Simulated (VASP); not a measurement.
# VBr2O (R-3m) in VASP: notebook

Runs on VBr2O. Level: PBEsol. Tasks: single point.

All numbers are computed with VASP 6.6.1; they aren't measurements. Logs are shortened: lines on timing, memory, paths and dates and some standing lists are left out, and cuts for length are marked.

## 1. The cell of the first run

Symmetry: R-3m, No. 166, trigonal system. Conventional cell: a = 3.318 Å, b = 3.318 Å, c = 20.238 Å, α = 90.00°, β = 90.00°, γ = 120.00°. Within 3.4 Å of V (site symmetry -3m) lie 6 Br at 2.51 Å and 6 V at 3.32 Å. Br (site symmetry 3m) has 3 V at 2.51 Å and 3 O at 2.59 Å and 6 Br at 3.32 Å within 3.4 Å. Within 3.4 Å of O (site symmetry -3m) lie 6 Br at 2.59 Å and 6 O at 3.32 Å.

## 2. Single point, PBEsol, collinear spin, ferrimagnetic start

File INCAR:

```
SYSTEM = VBr2O
ALGO = Normal
EDIFF = 1E-6
ENCUT = 600
GGA = PS
GGA_COMPAT = .False.
ISIF = 2
ISMEAR = 0
ISPIN = 2
LASPH = .True.
LCHARG = .False.
LMAXMIX = 4
LORBIT = 11
LREAL = .False.
LWAVE = .False.
MAGMOM = 2.74 -0.21 -0.21 -1.56
NBANDS = 28
NELM = 200
PREC = Accurate
SIGMA = 0.1
```

File KPOINTS:

```
k-points
0
Gamma
  6 6 6
  0 0 0
```

File POSCAR:

```
VBr2O
1.0
    1.6590746429      0.9578671917      6.7460472964
   -1.6590746429      0.9578671917      6.7460472964
    0.0000000000     -1.9157343834      6.7460472964
V Br O
1 2 1
Direct
    0.5000000000      0.5000000000      0.5000000000
    0.2471508451      0.2471508451      0.2471508451
    0.7528491549      0.7528491549      0.7528491549
    0.0000000000      0.0000000000      0.0000000000
```

Potentials or basis: VASP PAW PBE potentials, release 64 (V_sv, Br, O).

Run with:

```
cat potpaw_PBE.64/V_sv/POTCAR potpaw_PBE.64/Br/POTCAR potpaw_PBE.64/O/POTCAR > POTCAR
mpirun -np 1 vasp_std > vasp.out
```

OUTCAR:

```text
SYSTEM = VBr2O
   EDIFF = 1E-6
   ENCUT = 600
   GGA = PS
   ISIF = 2
   ISMEAR = 0
   ISPIN = 2
   LASPH = .True.
   LORBIT = 11
   LREAL = .False.
   NELM = 200
   PREC = Accurate

 ion  position               nearest neighbor table
   1  0.500  0.500  0.500-   2 2.51   2 2.51   3 2.51   3 2.51   2 2.51   3 2.51
   2  0.247  0.247  0.247-   1 2.51   1 2.51   1 2.51
   3  0.753  0.753  0.753-   1 2.51   1 2.51   1 2.51
   4  0.000  0.000  0.000-

  LATTYP: Found a trigonal (rhomboedric) cell.
 ALAT       =     7.0127877733
 COS(alpha) =     0.8880612495

  Lattice vectors:

 A1 = (   1.6590746429,   0.9578671917,   6.7460472964)
 A2 = (  -1.6590746429,   0.9578671917,   6.7460472964)
 A3 = (   0.0000000000,  -1.9157343834,   6.7460472964)

Analysis of symmetry for initial positions (statically):
=====================================================================
 Subroutine PRICEL returns:
 Original cell was already a primitive cell.

 Routine SETGRP: Setting up the symmetry group for a
 trigonal (rhombohedral) supercell.

 Subroutine GETGRP returns: Found 12 space group operations
 (whereof 12 operations were pure point group operations)
 out of a pool of 12 trial point group operations.

The static configuration has the point symmetry D_3d.

Analysis of symmetry for dynamics (positions and initial velocities):
=====================================================================
 Subroutine PRICEL returns:
 Original cell was already a primitive cell.

 Routine SETGRP: Setting up the symmetry group for a
 trigonal (rhombohedral) supercell.

 Subroutine GETGRP returns: Found 12 space group operations
 (whereof 12 operations were pure point group operations)
 out of a pool of 12 trial point group operations.

The dynamic configuration has the point symmetry D_3d.

Analysis of structural, dynamic, and magnetic symmetry:
=====================================================================
 Subroutine PRICEL returns:
 Original cell was already a primitive cell.

 Routine SETGRP: Setting up the symmetry group for a
 trigonal (rhombohedral) supercell.

 Subroutine GETGRP returns: Found 12 space group operations
 (whereof 12 operations were pure point group operations)
 out of a pool of 12 trial point group operations.

The overall configuration has the point symmetry D_3d.

 Subroutine INISYM returns: Found 12 space group operations
 (whereof 12 operations are pure point group operations),
 and found     1 'primitive' translations

----------------------------------------------------------------------------------------

                                     Primitive cell

  volume of cell :      64.3238

  direct lattice vectors                    reciprocal lattice vectors
     1.659074643  0.957867192  6.746047296     0.301372818  0.173997677  0.049411651
    -1.659074643  0.957867192  6.746047296    -0.301372818  0.173997677  0.049411651
     0.000000000 -1.915734383  6.746047296     0.000000000 -0.347995355  0.049411651

  length of vectors
     7.012787773  7.012787773  7.012787773     0.351485815  0.351485815  0.351485815

  position of ions in fractional coordinates (direct lattice)
     0.500000000  0.500000000  0.500000000
     0.247150845  0.247150845  0.247150845
     0.752849155  0.752849155  0.752849155
     0.000000000  0.000000000  0.000000000

  ion indices of the primitive-cell ions
   primitive index   ion index
                 1           1
                 2           2
                 3           3
                 4           4

----------------------------------------------------------------------------------------

 KPOINTS: k-points

Automatic generation of k-mesh.
 Grid dimensions read from file:
 generate k-points for:    6    6    6

 Generating k-lattice:

  Cartesian coordinates                     Fractional coordinates (reciprocal lattice)
     0.050228803  0.028999613  0.008235275     0.166666667  0.000000000  0.000000000
    -0.050228803  0.028999613  0.008235275     0.000000000  0.166666667  0.000000000
     0.000000000 -0.057999226  0.008235275     0.000000000  0.000000000  0.166666667

  Length of vectors
     0.058580969  0.058580969  0.058580969

  Shift w.r.t. Gamma in fractional coordinates (k-lattice)
     0.000000000  0.000000000  0.000000000

 Subroutine IBZKPT returns following result:
 ===========================================

 Found     32 irreducible k-points:

 Following reciprocal coordinates:
            Coordinates               Weight
  0.000000  0.000000  0.000000      1.000000
  0.166667  0.000000  0.000000      6.000000
  0.333333  0.000000  0.000000      6.000000
  0.500000  0.000000  0.000000      3.000000
  0.166667  0.166667  0.000000      6.000000
  0.333333  0.166667  0.000000     12.000000
[... 16 lines left out ...]
  0.500000  0.500000  0.166667      6.000000
 -0.333333  0.500000  0.166667     12.000000
 [... further k-points ...]
   k-points           NKPTS =     32   k-points in BZ     NKDIM =     32   number of bands    NBANDS=     28
   number of dos      NEDOS =    301   number of ions     NIONS =      4
   total plane-waves  NPLWV = 175616
   dimension x,y,z NGX =    56 NGY =   56 NGZ =   56
   dimension x,y,z NGXF=   112 NGYF=  112 NGZF=  112
   ions per type =               1   2   1
   NGX,Y,Z   is equivalent  to a cutoff of  13.28, 13.28, 13.28 a.u.
   NGXF,Y,Z  is equivalent  to a cutoff of  26.55, 26.55, 26.55 a.u.
 SYSTEM =  VBr2O
   PREC   = accura    normal or accurate (medium, high low for compatibility)
   ISTART =      0    job   : 0-new  1-cont  2-samecut
   ICHARG =      2    charge: 1-file 2-atom 10-const
   ISPIN  =      2    spin polarized calculation?
   LNONCOLLINEAR =      F non collinear calculations
   LSORBIT =      F    spin-orbit coupling
   LASPH  =      T    aspherical Exc in radial PAW
   ENCUT  =  600.0 eV  44.10 Ry    6.64 a.u.  14.01 14.01 14.01*2*pi/ulx,y,z
   NELM   =    200;   NELMIN=  2; NELMDL= -5     # of ELM steps
   EDIFF  = 0.1E-05   stopping-criterion for ELM
   LREAL  =      F    real-space projection
   EDIFFG = 0.1E-04   stopping-criterion for IOM
   NSW    =      0    number of steps for IOM
   IBRION =     -1    ionic relax: 0-MD 1-quasi-New 2-CG
   NFREE  =      0    steps in history (QN), initial steepest desc. (CG)
   ISIF   =      2    stress and relaxation
   ISYM   =      2    0-nonsym 1-usesym 2-fastsym
   POTIM  = 0.5000    time-step for ionic-motion
   TEBEG  =    0.0;   TEEND  =   0.0 temperature during run
   PSTRESS=    0.0 pullay stress
   NELECT =      33.0000    total number of electrons
   NUPDOWN=      -1.0000    fix difference up-down
   EMIN   =  10.00;   EMAX   =-10.00  energy-range for DOS
   EFERMI =   0.00;   METHOD = LEGACY
   ISMEAR =     0;   SIGMA  =   0.10  broadening in eV -4-tet -1-fermi 0-gaus
   EFERMI_NEDOS =   21; number of points for ismear=-14 and -15
   IALGO  =     38    algorithm
   IMIX   =      4    mixing-type and parameters
     AMIX     =   0.40;   BMIX     =  1.00
     AMIX_MAG =   1.60;   BMIX_MAG =  1.00
  volume/ion in A,a.u.               =      16.08       108.52
  Fermi-wavevector in a.u.,A,eV,Ry     =   1.310556  2.476591 23.368776  1.717557
  Thomas-Fermi vector in A             =   2.441078
   LORBIT       =     11    0 simple, 1 ext, 2 COOP (PROOUT), +10 PAW based schemes
   GGA     = PS    functional components
   LHFCALC =     F    Hartree Fock is set to
   AEXX    =    0.0000 exact exchange contribution
   IVDW    =     0    specifies the selected vdW correction
   LEPSILON=     F    determine dielectric tensor
   LRPA    =     F    only Hartree local field effects (RPA)
 spin polarized calculation
 Gauss-broadening in eV      SIGMA  =   0.10
  energy-cutoff  :      600.00
  volume of cell :       64.32
 maximum number of plane-waves:      2174
   NGX = 27   NGY = 27   NGZ = 27

 number of electron      33.0000001 magnetization       0.5013936

 Free energy of the ion-electron system (eV)
  ---------------------------------------------------
  ext. energy  EPLUGINS =         0.00000000
  ---------------------------------------------------
  free energy    TOTEN  =       -18.47339045 eV

  energy without entropy =      -18.46182519  energy(sigma->0) =      -18.46760782

 E-fermi :   5.7169     XC(G=0): -11.1088

 val. band max:        5.7085316930   @ k =   0.5000   0.3333   0.1667
 cond. band min:       5.7194075972   @ k =   0.5000   0.1667   0.1667
 fundamental gap:      0.0108759042
 Fermi energy:         5.7168608772

 spin component 1

 k-point     1 :       0.0000    0.0000    0.0000
  band No.  band energies     occupation
      1     -59.2770      1.00000
      2     -33.2381      1.00000
      3     -33.2269      1.00000
      4     -33.2269      1.00000
      5     -12.2167      1.00000
      6     -11.0398      1.00000
[... 20 lines left out ...]
     27      16.8177      0.00000
[... 691 lines left out ...]
      6     -10.3353      1.00000
[... 20 lines left out ...]
     27      17.5157      0.00000
     28      17.9945      0.00000

 [... further k-points ...]

 spin component 2

 k-point     1 :       0.0000    0.0000    0.0000
  band No.  band energies     occupation
      1     -57.8973      1.00000
      2     -31.9465      1.00000
      3     -31.8260      1.00000
      4     -31.8260      1.00000
      5     -12.6108      1.00000
      6     -11.0991      1.00000
[... 20 lines left out ...]
     27      17.0143      0.00000
[... 691 lines left out ...]
      6     -10.3954      1.00000
[... 20 lines left out ...]
     27      17.5521      0.00000
     28      18.0568      0.00000

 [... further k-points ...]

------------------------ aborting loop because EDIFF is reached ----------------------------------------

  FORCE on cell =-STRESS in cart. coord.  units (eV):
  Direction    XX          YY          ZZ          XY          YZ          ZX
  --------------------------------------------------------------------------------------
  -------------------------------------------------------------------------------------
  Total       -0.0690109     -0.0690109      0.1008371      0.0000000      0.0000000      0.0000000
  in kB       -1.7189219     -1.7189219      2.5116499      0.0000000      0.0000000      0.0000000
  external PRESSURE =      -0.3087313 kB  Pullay stress =       0.0000000 kB

 VOLUME and BASIS-vectors are now :
 -----------------------------------------------------------------------------
  energy-cutoff  :      600.00
  volume of cell :       64.32
      direct lattice vectors                 reciprocal lattice vectors
     1.659074643  0.957867192  6.746047296     0.301372818  0.173997677  0.049411651
    -1.659074643  0.957867192  6.746047296    -0.301372818  0.173997677  0.049411651
     0.000000000 -1.915734383  6.746047296     0.000000000 -0.347995355  0.049411651

 POSITION                                       TOTAL-FORCE (eV/Angst)
 -----------------------------------------------------------------------------------
      0.00000      0.00000     10.11907         0.000000     -0.000000     -0.000000
      0.00000      0.00000      5.00187         0.000000      0.000000      0.015490
      0.00000      0.00000     15.23627         0.000000     -0.000000     -0.015490
      0.00000      0.00000      0.00000         0.000000     -0.000000     -0.000000
 -----------------------------------------------------------------------------------
    total drift:                               -0.000000     -0.000000      0.000000

  FREE ENERGIE OF THE ION-ELECTRON SYSTEM (eV)
  ---------------------------------------------------
  free  energy   TOTEN  =       -18.4733904462 eV

  energy  without entropy=      -18.4618251931  energy(sigma->0) =      -18.46760782

 total charge

# of ion       s       p       d       tot
------------------------------------------
    1        2.207   6.174   3.083  11.464
    2        1.641   3.072   0.087   4.800
    3        1.641   3.072   0.087   4.800
    4        1.601   3.140   0.000   4.741
--------------------------------------------------
tot          7.089  15.458   3.258  25.806

 magnetization (x)

# of ion       s       p       d       tot
------------------------------------------
    1        0.010   0.004   1.376   1.390
    2       -0.006  -0.076   0.007  -0.076
    3       -0.006  -0.076   0.007  -0.076
    4       -0.008  -0.732   0.000  -0.741
--------------------------------------------------
tot         -0.011  -0.881   1.390   0.498
```

Wall time 22 min (1 thread of Intel Xeon 8259CL, shared host); peak memory 0.59 GiB.

Results:

- Free energy: -18.4734 eV
- Pressure: 0.0 GPa
- Largest force: 0.015 eV/Å
- Net moment: 0.50 μB per cell
- Site moments: V +1.39; Br -0.08; O -0.74 μB
- Valence electrons inside the program's atomic spheres: V 11.46; Br 4.80; O 4.74

Forces on the atoms (eV/Å):
```
V    0.000  0.000  0.000
Br   0.000  0.000  0.015
Br   0.000  0.000 -0.015
O    0.000  0.000  0.000
```

Caveat: the k points lie up to 0.37 Å⁻¹ apart; the PAW data sets were made with another functional, which shifts forces and pressure a little; semilocal functionals often make such compounds metallic where correlation or magnetic order opens a gap, which also shifts bond lengths.

## 3. Single point, PBEsol, collinear spin, ferromagnetic start

This run uses another cell than the first one, of 21.81 Å³/atom.

File INCAR:

```
PREC     = Accurate       # precision mode
ENCUT    = 600            # plane-wave cutoff, eV
EDIFF    = 1E-6           # SCF threshold, eV
ISMEAR   = 0              # smearing method
SIGMA    = 0.1            # smearing width, eV
LREAL    = False          # projectors in reciprocal space
LASPH    = True           # aspherical terms in the spheres
NELM     = 200            # most SCF steps
ALGO     = Normal         # electronic algorithm
ISIF     = 2              # what is computed and relaxed
LWAVE    = False          # write WAVECAR
LCHARG   = True           # write CHGCAR
ISPIN    = 2              # spin polarisation
MAGMOM   = 2 0 0 0        # initial moments
LORBIT   = 11             # projections on sites
LMAXMIX  = 4              # l up to which the mixer works
GGA      = PS             # functional
LELF     = True           # ELF
LVHAR    = True         
NBANDS   = 28             # bands
GGA_COMPAT= False
```

File KPOINTS:

```
regular mesh
0
Gamma
  6 6 6
```

File POSCAR:

```
VBr2O
1.0
    1.9980645116      1.1535830835      6.3073574075
   -1.9980645116      1.1535830835      6.3073574075
    0.0000000000     -2.3071661672      6.3073574075
V Br O
1 2 1
Direct
    0.5000000000      0.5000000000      0.5000000000
    0.2500000000      0.2500000000      0.2500000000
    0.7500000000      0.7500000000      0.7500000000
    0.0000000000      0.0000000000      0.0000000000
```

Potentials or basis: VASP PAW PBE potentials, release 64 (V_sv, Br, O).

Run with:

```
cat potpaw_PBE.64/V_sv/POTCAR potpaw_PBE.64/Br/POTCAR potpaw_PBE.64/O/POTCAR > POTCAR
mpirun -np 1 vasp_std > vasp.out
```

It took 22 min on 1 thread of Intel Xeon 8259CL, shared host; peak memory 0.62 GiB.

Results (log left out):

| Item | Value |
| --- | --- |
| Free energy | -17.5931 eV |
| Pressure | -8.6 GPa |
| Largest force | 1.296 eV/Å |
| Band gap on the k mesh | zero (filled and empty bands overlap) |
| Net moment | 1.00 μB per cell |
| Site moments | V +2.51; Br -0.18; O -1.18 μB |
| Valence electrons inside the program's atomic spheres | V 11.17; Br 4.75; O 4.66 |

Forces in eV/Å, atoms in the order of the input:
```
V    0.000  0.000  0.000
Br   0.000  0.000 -1.296
Br   0.000  0.000  1.296
O    0.000  0.000  0.000
```

Stress tensor (GPa, compression positive):
```
-9.14  0.00  0.00
 0.00 -9.14  0.00
 0.00  0.00 -7.58
```

Levels at points of the mesh, in eV from the Fermi level:
Spin up:
| k point | band 14 | band 15 | band 16 | band 17 | band 18 | band 19 | band 20 | band 21 |
| --- | --- | --- | --- | --- | --- | --- | --- | --- |
| (0.00, 0.00, 0.00) | -0.46 | -0.46 | -0.23 | -0.18 | 0.09 | 0.09 | 1.12 | 1.12 |
| (0.50, 0.00, 0.00) | -0.57 | -0.27 | -0.22 | -0.08 | -0.02 | 0.12 | 1.71 | 1.77 |
| (0.50, 0.50, 0.00) | -0.69 | -0.09 | -0.02 | 0.07 | 0.28 | 0.30 | 1.25 | 1.36 |
| (0.50, 0.50, 0.50) | -0.60 | -0.50 | -0.50 | -0.30 | -0.30 | -0.20 | 1.56 | 1.56 |
Spin down:
| k point | band 13 | band 14 | band 15 | band 16 | band 17 | band 18 | band 19 | band 20 |
| --- | --- | --- | --- | --- | --- | --- | --- | --- |
| (0.00, 0.00, 0.00) | -2.83 | -1.57 | -1.57 | -1.24 | 2.00 | 2.00 | 2.20 | 2.49 |
| (0.50, 0.00, 0.00) | -2.91 | -1.68 | -1.66 | -1.26 | 1.70 | 2.48 | 2.59 | 2.84 |
| (0.50, 0.50, 0.00) | -2.78 | -1.64 | -1.61 | -1.15 | 1.49 | 2.44 | 2.60 | 2.83 |
| (0.50, 0.50, 0.50) | -2.34 | -2.13 | -2.13 | -1.98 | 2.03 | 2.03 | 2.12 | 2.67 |

Caveat: the cell stands under tension; the PAW data sets were made with another functional, which shifts forces and pressure a little; semilocal functionals often make such compounds metallic where correlation or magnetic order opens a gap, which also shifts bond lengths.

The gap in the log of VASP goes by the Fermi energy; the results here count the filled bands.